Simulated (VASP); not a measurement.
A run of VASP 6.6.1 is set up as follows.

Contents of INCAR:

```
PREC = Accurate
ENCUT = 520
EDIFF = 1E-6
ISMEAR = 0
SIGMA = 0.04
LREAL = F
LASPH = T
NELM = 100
ALGO = Normal
ISIF = 2
LWAVE = F
LCHARG = F
LDIPOL = T
IDIPOL = 3
DIPOL = 0.5 0.5 0.356
GGA = PS
IVDW = 13
NBANDS = 20
```

KPOINTS

```
regular mesh
0
Gamma
  12 12 1
```

Contents of POSCAR:

```
WSeS
1.0
    3.2130557320      0.0000000000      0.0000000000
   -1.6065278660      2.7825878877      0.0000000000
    0.0000000000      0.0000000000     25.9800000000
S W Se
1 1 1
Direct
    0.6666666667      0.3333333333      0.2949851097
    0.3333333333      0.6666666667      0.3538392325
    0.6666666667      0.3333333333      0.4193078759
```

Potentials or basis: VASP PAW PBE potentials, release 64 (S, W_sv, Se).

The run is started by

```bash
$ cat potpaw_PBE.64/S/POTCAR potpaw_PBE.64/W_sv/POTCAR potpaw_PBE.64/Se/POTCAR > POTCAR
$ mpirun -np 1 vasp_std > vasp.out
```

**Question.** Predict the largest force.

**Answer.** 0.072 eV/Å.

**Question.** What does it give for the dispersion energy per atom?

**Answer.** -0.183 eV.

Forces on the atoms (eV/Å):
```
S    0.000  0.000 -0.021
W    0.000  0.000 -0.051
Se   0.000  0.000  0.072
```

Caveat: the PAW data sets were made with another functional, which shifts forces and pressure a little.

Run time: the PBEsol+D4 single point behind this (3 atoms in its input) took 1.8 min of wall time on one MPI rank of AMD EPYC 7R13 (Zen 3). The host was shared with other jobs.
